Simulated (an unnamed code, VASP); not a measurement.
## CF (F-CC-F chair monolayer): VASP beside the unnamed code

Aim: how closely do two programs agree when they are given the same cell, functional and k mesh? The structure shown is the start of the unnamed-code relaxation below; VASP solves that cell, so the two are compared at the walk's first step.

Calculated with the unnamed code; plane waves, with VASP 6.6.1 beside it; PBE with D3(BJ).

## 1. The starting structure

The cell holds 4 atoms: 2 F and 2 C. Its edges and angles: a = 2.508 Å, b = 2.508 Å, c = 30.133 Å, α = 90.0°, β = 90.0°, γ = 120.0°. Vacuum lies along c. The height across the vacuum is the one that the program set for its solve, not the one typed.

## 2. The unnamed code: relaxation, PBE with D3(BJ)

The unnamed code runs on its default PAW (the set named soft_2) files.

The two programs are compared at the cell with which this relaxation starts, whose forces are those of its first step.

Input file input.yaml:

```yaml
crystal:
  lattice:
    - [2.508, 0.0, 0.0]
    - [-1.254, 2.1719917127, 0.0]
    - [0.0, 0.0, 21.1666666667]
  atoms:
    - { symbol: F, position: [0.6666666667, 0.3333333333, 0.4251968504] }
    - { symbol: C, position: [0.6666666667, 0.3333333333, 0.4880314961] }
    - { symbol: C, position: [0.3333333333, 0.6666666667, 0.5119685039] }
    - { symbol: F, position: [0.3333333333, 0.6666666667, 0.5748031496] }
  periodic: [true, true, false]
kpoints:
  mp_grid: { grid: [18, 18, 1] }
hamiltonian:
  xc: pbe
  dispersion: d3bj
scf:
  occupations: { method: fermi_dirac, width: 0.05 }
  convergence: { dr2_threshold: 1.0e-09 }
relax:
  f_tol: 0.004
  max_steps: 90
  cell: {}
output:
  write_potential: true
  write_density: true
  volumetric_format: npy
```

Started as:

```bash
$ dft run input.yaml --threads 4 --pin off --max-ram 6144MiB --backend cpu --events-out ev --progress --plain --runs-dir out
```

Numbers of over 12 decimals in the logs are rounded to 6 here.

Log:

```text
Warning: crystal.periodic: the lattice vector that does not repeat stood 0.000° off the slab's normal, 21.167 Å along it as the deck builds it. The run solves the slab on a vector along the normal, 30.133 Å long, with every atom where it was (on the deck's vector they left 18.00 Å outside them, and the widest stretch free of ions among them is 1.33 Å). A fractional position that the run reports is one of the run's ce [...]
Warning: relax.cell: scf.convergence.dr2_threshold = 1e-9 eV is looser than the 2.30732254456e-10 eV advised for a relaxation that steers and ends on the stress (1e-10 eV for each atom of the cell: 4, times the square of relax.cell.stress_2d_tol = 0.05 N/m over 13.2 Å (the atoms' height at the walk's start and 5 Å past either face), 3.797e-2 GPa, over a crystal's default 0.05). What an SCF threshold leaves in a stress goes as its square root, and in the free energy as the threshold itself, and one threshold admits the most on a small cell: [figures from the program's tests cut] Set scf.convergence.dr2_threshold to 2.30732254456e-10 eV or tighter. [rest of the remark cut]
crystal.periodic: the lattice vector that does not repeat stood 0.000° off the slab's normal, 21.167 Å along it as the deck builds it. The run solves the slab on a vector along the normal, 30.133 Å long, with every atom where it was (on the deck's vector they left 18.00 Å outside them, and the widest stretch free of ions among them is 1.33 Å). A fractional position that the run reports is one of the run's cell, which [...]
Engine: dft, aarch64-unknown-linux-gnu
Pseudopotentials: kind: paw
Pseudopotential: F, paw, valence charge 7, recommended cutoff 420 eV (normal), F.paw
Pseudopotential: C, paw, valence charge 4, recommended cutoff 420 eV (normal), C.paw
Functional definition: PBE
  parameter kappa = 0.804
  parameter beta = 0.066725
  exchange = pbe_x(kappa = kappa, mu = beta*pi^2/3)
  correlation = pbe_c(beta = beta)
Crystal: 4 atoms, lattice volume = 164.147 Å³
Basis set: ecut = 420 eV, 3215 PW (Γ), exchange–correlation on 36×36×432 points (8 copies of the dense FFT grid, shifted against one another)
[...]
SCF 8 converged in 6 iterations: F = -2116.608511 eV  dr2 = 2.96e-10
relax step   8: F+E_penalty+E_count = -2116.60851061 eV  Δ(F+E_penalty+E_count) = +4.747e-4 eV  max|allowed force component| = 9.503e-4 eV/Å  Δτ_max = 0.0001 Å  P = +0.107 N/m  Ω = 176.004 Å³  energy of the carried Pulay correction = -1.658e-3 eV  fix = [c, alpha, beta]  reactions: c +0.000 N/m  (6 SCF iters, accepted)
[...]
relax step   9: F+E_penalty+E_count = -2116.60829773 eV  Δ(F+E_penalty+E_count) = +2.129e-4 eV  max|allowed force component| = 8.700e-4 eV/Å  Δτ_max = 0.0001 Å  P = -0.004 N/m  Ω = 176.148 Å³  energy of the carried Pulay correction = -1.886e-3 eV  fix = [c, alpha, beta]  reactions: c -0.000 N/m  (5 SCF iters, accepted)
[...]
relax step  10: F+E_penalty+E_count = -2116.61015183 eV  Δ(F+E_penalty+E_count) = -1.854e-3 eV  max|allowed force component| = 1.297e-3 eV/Å  Δτ_max = 0.0000 Å  P = +0.022 N/m  Ω = 176.148 Å³  fix = [c, alpha, beta]  reactions: c +0.000 N/m  stress off target by 2.19e-2 N/m on what of the cell is left free  SCF on the basis re-selected at this cell (its energy is not comparable with the rows above)  (5 SCF iters)
basis re-selected at this cell: Δ(F+E_penalty+E_count) = -1.854e-3 eV, ΔP = +0.026 N/m vs the last step (what re-selecting the basis moved, of the pressure what is left beyond the Pulay correction that the steps carried, after the strain that the cell walked since its last selection, with what the two solves' SCF thresholds leave and, on support functions, any second-order correction that the steps lacked; it is no m [...]
WARN: The output density's exchange-correlation potential varies sharply where the density is thin. Do not read a vacuum level from v_tot or v_xc, or from such a field of the output density. On a cell that repeats whose density bears no net charge and no dipole along the vacuum's axis use v_es (v_loc + v_h of the components); under efield.dipole_correction with no amplitude use v_es + v_field, which holds any externa [...]
SCF converged after 5 iterations
an eigenvalue changed by more than its tolerance at an iteration that met the thresholds in force, so the SCF went on 1 time: the last check found none over its tolerance
Free energy (F): -2116.610152 eV
Harris-Foulkes:  -2116.610152 eV  (|F-HF|=2.06e-9)
Internal energy: -2116.610152 eV  (E = F + TS)
E sigma→0 (E₀):  -2116.610152 eV
Fermi energy:    -6.065417 eV
--- Per-component energies (eV) ---
  E_band       = -382.200174
  E_kinetic    = 591.488442
  E_local      = -46015.349369  (includes V_loc(G=0)·N_el)
  E_nonlocal   = 199.519296
  E_hartree    = 22654.156553
  E_xc         = -254.074397
  E_vxc        = -321.672594  (∫ρ·V_xc dr)
  E_paw        = -598.728841  (= ΣΔE_a)
  E_vpaw       = -144.503323  (= ΣTr[D̂ρ^β])
  E_aug_tail   = 0.004139  (compensation charges beyond the density's cutoff)
  E_ewald      = 21306.670503
  E_disp       = -0.296478  (pairwise vdW)
  E_smearing   = -0.000000  (= −TS)
  E_closure    = -0.000000  (closes the sum)
  Σ components = -2116.610152   (vs F -2116.610152, Δ=0.00e0)
--- Forces (eV/Å), atoms counted from 1 ---
  atom   1  F      0.00000000    -0.00000000    -0.00036315
  atom   2  C     -0.00000000     0.00000000    -0.00129748
  atom   3  C      0.00000000    -0.00000000     0.00129748
  atom   4  F     -0.00000000     0.00000000     0.00036315
  max |Σ_I F_I| component: 3.70e-17 eV/Å
--- 2D stress c σ (N/m, compression-positive) ---
        0.021925      -0.000000      -0.000000
       -0.000000       0.021925      -0.000000
       -0.000000      -0.000000       0.000000
  P = ½ c Tr σ = 0.0219 N/m
--- Band table (eV; the first three rows and the last of 37) ---
  k-point 0: bands = ["-33.2908", "-32.7916", "-24.0286", "-16.7631", "-13.7715", "-11.9499", "-11.9499", "-10.7984", "-10.7984", "-7.6941", "-7.6941", "-4.4906", "-0.2912", "-0.2912", "-0.2887"]
  k-point 1: bands = ["-33.2633", "-32.7719", "-23.9809", "-16.7375", "-13.7939", "-12.1616", "-12.0176", "-10.8533", "-10.8095", "-7.9140", "-7.7713", "-4.3121", "-0.2988", "-0.1651", "-0.0817"]
  k-point 2: bands = ["-33.1833", "-32.7146", "-23.8382", "-16.6645", "-13.8678", "-12.7370", "-12.2075", "-11.0119", "-10.8442", "-8.4536", "-7.9706", "-3.8980", "-0.2453 (-0.2454°)", "0.0919", "0.2634"]
  k-point 36: bands = ["-32.0786", "-32.0786", "-19.3652", "-19.3652", "-17.0359", "-14.8452", "-14.8452", "-12.7346", "-11.3633", "-11.3633", "-10.6950", "1.2580", "1.2580", "3.2846", "4.8211"]
  ° read free of the cell's end (the report's vacuum.weakly_bound_levels)
--- Relaxed structure (8 steps of the walk, 8 accepted, 2 SCFs on fresh bases) ---
  F+E_penalty+E_count = -2116.61015183 eV   max|allowed force component| = 1.297e-3 eV/Å   (the final SCF, on the basis selected at the relaxed cell)
  cell:  # Å, volume = 176.1483 Å³
    - [2.598067, 0, 0]
    - [-1.299033, 2.249992, 0]
    - [0, 0, 30.133333]
  atoms:
    - { symbol: F, position: [0.666667, 0.333333, 0.297537] }
    - { symbol: C, position: [0.666667, 0.333333, 0.343050] }
    - { symbol: C, position: [0.333333, 0.666667, 0.359384] }
    - { symbol: F, position: [0.333333, 0.666667, 0.404897] }
```

The job ended after 13 s (4 threads of Arm Neoverse V2, shared host).

In the SCF lines HF is the Harris–Foulkes energy and dr2 the Hartree energy of the density residual, in eV; the loop may stop once dr2 is under the threshold and the program's other checks hold. Hψ counts applications of the Hamiltonian.

## 3. VASP: single point, PBE with D3(BJ), start cell

The same cell, functional, mesh and smearing now go to VASP, with its own data sets.

Lines of VASP's logs that name or quote its potential files are left out.

Input file INCAR:

```
SYSTEM = CF
PREC = Accurate
ENCUT = 520
EDIFF = 1E-06
NELM = 120
ISMEAR = -1
SIGMA = 0.05
LREAL = .FALSE.
ALGO = Normal
GGA = PE
IVDW = 12
NBANDS = 17
LORBIT = 11
LWAVE = .FALSE.
LCHARG = .FALSE.
ISIF = 2
LDIPOL = .TRUE.
IDIPOL = 3
DIPOL = 0.5 0.5 0.351
LVHAR = .TRUE.
LASPH = .TRUE.
GGA_COMPAT = .FALSE.
EFERMI = MIDGAP
NELMDL = -8
```

Input file POSCAR:

```
CF
1.0
    2.5080000000      0.0000000000      0.0000000000
   -1.2540000000      2.1719920000      0.0000000000
    0.0000000000      0.0000000000     30.1333330000
F C
2 2
Direct
    0.6666665899      0.3333331799      0.2986725697
    0.3333331799      0.6666663597      0.4037610775
    0.6666665899      0.3333331799      0.3428097383
    0.3333331799      0.6666663597      0.3596239088
```

Input file KPOINTS:

```
Automatic mesh
0
Gamma
18 18 1
0 0 0
```

Potentials, in the order of the species: F and C (PBE family, release 64).

Started as:

```bash
$ mpirun -np 1 vasp_std
```

Log:

```text
[banner, memory and clock lines left out]
running    1 mpi-ranks, on    1 nodes
 distrk:  each k-point on    1 cores,    1 groups
 distr:  one band on    1 cores,    1 groups

 POSCAR found type information on POSCAR F C
 POSCAR found :  2 types and       4 ions
 LDA part: xc-table for (Slater+PW92), standard interpolation
 POSCAR, INCAR and KPOINTS ok, starting setup
 FFT: planning ... GRIDC
 FFT: planning ... GRID_SOFT
 FFT: planning ... GRID
 WAVECAR not read
 entering main loop
       N       E                     dE             d eps       ncg     rms          rms(c)
DAV:   1     0.178127000063E+03    0.17813E+03   -0.10269E+04  1466   0.101E+03
DAV:   2    -0.103847571239E+02   -0.18851E+03   -0.17310E+03  1769   0.238E+02
DAV:   3    -0.258399384467E+02   -0.15455E+02   -0.15426E+02  1658   0.859E+01
DAV:   4    -0.260131935574E+02   -0.17326E+00   -0.17295E+00  1741   0.100E+01
DAV:   5    -0.260164264771E+02   -0.32329E-02   -0.32278E-02  1713   0.117E+00
DAV:   6    -0.260165029731E+02   -0.76496E-04   -0.76310E-04  1759   0.179E-01
DAV:   7    -0.260165051296E+02   -0.21565E-05   -0.21557E-05  1712   0.254E-02
DAV:   8    -0.260165052026E+02   -0.72994E-07   -0.72993E-07  1614   0.436E-03    0.843E+00
DAV:   9    -0.251392633216E+02    0.87724E+00   -0.15428E+00  1678   0.111E+01    0.456E+00
DAV:  10    -0.249589701926E+02    0.18029E+00   -0.32422E-01  1808   0.518E+00    0.156E+00
DAV:  11    -0.249615663907E+02   -0.25962E-02   -0.68034E-02  1708   0.237E+00    0.426E-01
DAV:  12    -0.249608608098E+02    0.70558E-03   -0.67813E-03  1659   0.918E-01    0.119E-01
DAV:  13    -0.249608841821E+02   -0.23372E-04   -0.15087E-03  1637   0.326E-01    0.236E-02
DAV:  14    -0.249609730941E+02   -0.88912E-04   -0.86819E-05  1606   0.983E-02    0.118E-02
DAV:  15    -0.249610055110E+02   -0.32417E-04   -0.11700E-05  1764   0.352E-02    0.447E-03
DAV:  16    -0.249610432809E+02   -0.37770E-04   -0.18618E-06  1494   0.107E-02    0.177E-03
DAV:  17    -0.249610955543E+02   -0.52273E-04   -0.18658E-06  1447   0.754E-03    0.236E-03
DAV:  18    -0.249611111588E+02   -0.15604E-04   -0.92396E-07  1460   0.554E-03    0.171E-03
DAV:  19    -0.249611153392E+02   -0.41804E-05   -0.25419E-07  1516   0.537E-03    0.587E-04
DAV:  20    -0.249611176839E+02   -0.23447E-05   -0.39199E-08  1445   0.167E-03    0.308E-04
DAV:  21    -0.249611190491E+02   -0.13652E-05   -0.19378E-08  1495   0.108E-03    0.125E-04
DAV:  22    -0.249611206720E+02   -0.16229E-05   -0.41927E-08  1344   0.101E-03    0.173E-04
DAV:  23    -0.249611208548E+02   -0.18280E-06   -0.32586E-09  1491   0.376E-04
   1 F= -.25280922E+02 E0= -.25280922E+02  d E =-.505680E-15
```

OUTCAR, selected parts (step 3):

```text
ion  position               nearest neighbor table
   1  0.667  0.333  0.299-   3 1.33
   2  0.333  0.667  0.404-   4 1.33
   3  0.667  0.333  0.343-   1 1.33   4 1.53   4 1.53   4 1.53
   4  0.333  0.667  0.360-   2 1.33   3 1.53   3 1.53   3 1.53

  LATTYP: Found a hexagonal cell.
 ALAT       =     2.5080000000
 C/A-ratio  =    12.0148855662

 Subroutine GETGRP returns: Found 12 space group operations
 (whereof  6 operations were pure point group operations)

The static configuration has the point symmetry C_3v.
 The point group associated with its full space group is D_3d.

 Found     37 irreducible k-points:

   k-points           NKPTS =     37   k-points in BZ     NKDIM =     37   number of bands    NBANDS=     17

   dimension x,y,z NGX =    20 NGY =   20 NGZ =  224
   dimension x,y,z NGXF=    40 NGYF=   40 NGZF=  448

   ENCUT  =  520.0 eV  38.22 Ry    6.18 a.u.   4.66  4.66 56.03*2*pi/ulx,y,z

   NELECT =      22.0000    total number of electrons

 k-points in reciprocal lattice and weights: Automatic mesh
   0.00000000  0.00000000  0.00000000       0.003
   0.05555556 -0.00000000  0.00000000       0.019
   0.11111111 -0.00000000  0.00000000       0.019
   0.16666667  0.00000000  0.00000000       0.019
   0.22222222  0.00000000  0.00000000       0.019
   0.27777778  0.00000000  0.00000000       0.019
   0.33333333  0.00000000  0.00000000       0.019
   0.38888889  0.00000000  0.00000000       0.019
   0.44444444  0.00000000  0.00000000       0.019
[...]
0.33333333  0.27777778  0.00000000       0.037
   0.33333333  0.33333333  0.00000000       0.006

 dipolmoment           0.000000      0.000000      0.000001 electrons x Angstroem

 average (electrostatic) potential at core
       1 -85.5411       2 -85.5410       3 -61.3321       4 -61.3322

 E-fermi :  -3.6469

 k-point     1 :       0.0000    0.0000    0.0000
  band No.  band energies     occupation
    ...
      7      -9.9287      2.00000
      8      -8.7658      2.00000
      9      -8.7658      2.00000
     10      -5.2507      2.00000
     11      -5.2507      2.00000
     12      -2.0432      0.00000
     13       1.7505      0.00000
     14       1.8956      0.00000
     15       2.0702      0.00000
     16       2.3992      0.00000
    ...

 k-point     2 :       0.0556   -0.0000    0.0000
  band No.  band energies     occupation
    ...
      7     -10.0028      2.00000
      8      -8.8313      2.00000
      9      -8.7796      2.00000
     10      -5.4945      2.00000
     11      -5.3416      2.00000
     12      -1.8490      0.00000
     13       1.8390      0.00000
     14       1.9945      0.00000
     15       2.1650      0.00000
     16       2.4812      0.00000
    ...

 k-point     3 :       0.1111   -0.0000    0.0000
  band No.  band energies     occupation
    ...
      7     -10.2104      2.00000
      8      -9.0202      2.00000
      9      -8.8221      2.00000
     10      -6.0970      2.00000
     11      -5.5742      2.00000
     12      -1.4002      0.00000
     13       2.0954      0.00000
     14       2.2604      0.00000
     15       2.4490      0.00000
     16       2.6467      0.00000
    ...

 Edisp (eV)   -0.31980

  Total       3.76959     3.76959     6.11080    -0.00000     0.00000     0.00000
  in kB      36.79352    36.79353    59.64527    -0.00000     0.00000     0.00000
  external pressure =       44.41 kB  Pullay stress =        0.00 kB

  energy-cutoff  :      520.00
  volume of cell :      164.15
      direct lattice vectors                 reciprocal lattice vectors
     2.508000000  0.000000000  0.000000000     0.398724083  0.230203426  0.000000000
    -1.254000000  2.171992000  0.000000000     0.000000000  0.460406852  0.000000000
     0.000000000  0.000000000 30.133333000     0.000000000  0.000000000  0.033185841

 POSITION                                       TOTAL-FORCE (eV/Angst)
 -----------------------------------------------------------------------------------
      1.25400      0.72400      9.00000         0.000000      0.000000     -2.216811
      0.00000      1.44799     12.16667        -0.000000     -0.000000      2.216811
      1.25400      0.72400     10.33000        -0.000000     -0.000000      1.576148
      0.00000      1.44799     10.83667         0.000000      0.000000     -1.576148
 -----------------------------------------------------------------------------------
    total drift:                               -0.000000      0.002148      0.000215

  FREE ENERGIE OF THE ION-ELECTRON SYSTEM (eV)
  ---------------------------------------------------
  free  energy   TOTEN  =       -25.2809219178 eV

  energy  without entropy=      -25.2809219178  energy(sigma->0) =      -25.28092192

 vacuum level on the upper side and lower side of the slab         1.999         1.999

 total charge
# of ion       s       p       d       tot
------------------------------------------
    1        1.754   4.407   0.000   6.161
    2        1.754   4.407   0.000   6.161
    3        0.840   1.731   0.000   2.571
    4        0.840   1.731   0.000   2.571
--------------------------------------------------
tot          5.188  12.276   0.000  17.464

[... 3 further parts left out ...]
```

## 4. Comparison

Known differences besides the potentials themselves: the unnamed code cuts the interaction across the vacuum, VASP repeats the sheet with a dipole correction (LDIPOL); the cutoff is 420 eV in the unnamed code and 520 eV in VASP. Total energies have different zeros and are not compared.

Forces (eV/Å; atoms numbered as in POSCAR):

```csv
atom,"unnamed code x, y, z","VASP x, y, z"
F1,"0.000, 0.000, -1.756","0.000, 0.000, -2.217"
F2,"0.000, 0.000, 1.756","0.000, 0.000, 2.217"
C3,"0.000, 0.000, 1.184","0.000, 0.000, 1.576"
C4,"0.000, 0.000, -1.184","0.000, 0.000, -1.576"
```

The forces differ by 247 meV/Å r.m.s., which is 22.2 % of the r.m.s. force of 1.110 eV/Å (both taken over all components). Where the cell holds vacuum, a pressure given here is an average over it and none of the material.

## 5. Outcome

```yaml
r_m_s_force_difference_single_point_pbe_with_d3_bj_start_cell: 22 % of the r.m.s. force
```

What this shows: The r.m.s. force difference is 22 % of the r.m.s. force (single point, PBE with D3(BJ), start cell), beyond the 3 % picked in this series as the mark of a large difference. What causes the difference of the single point, PBE with D3(BJ), start cell pair stays open here. How closely two codes agree says nothing of how well the functional describes the real material.

[Lines on the potential files, build, host, timing and source positions are cut from VASP's logs without a mark.]

[Logs are printed without paths, hosts, clocks, repeated set-up lines and the standing remarks that a program may print on its own settings, such as how far it seeks lower states.]

[Hosts, paths, dates, database ids (printed as entryN), source tags and the programs' standing remarks are cut or masked in the printed files.]

[VASP runs that did not converge can be left out without a line of their own.]
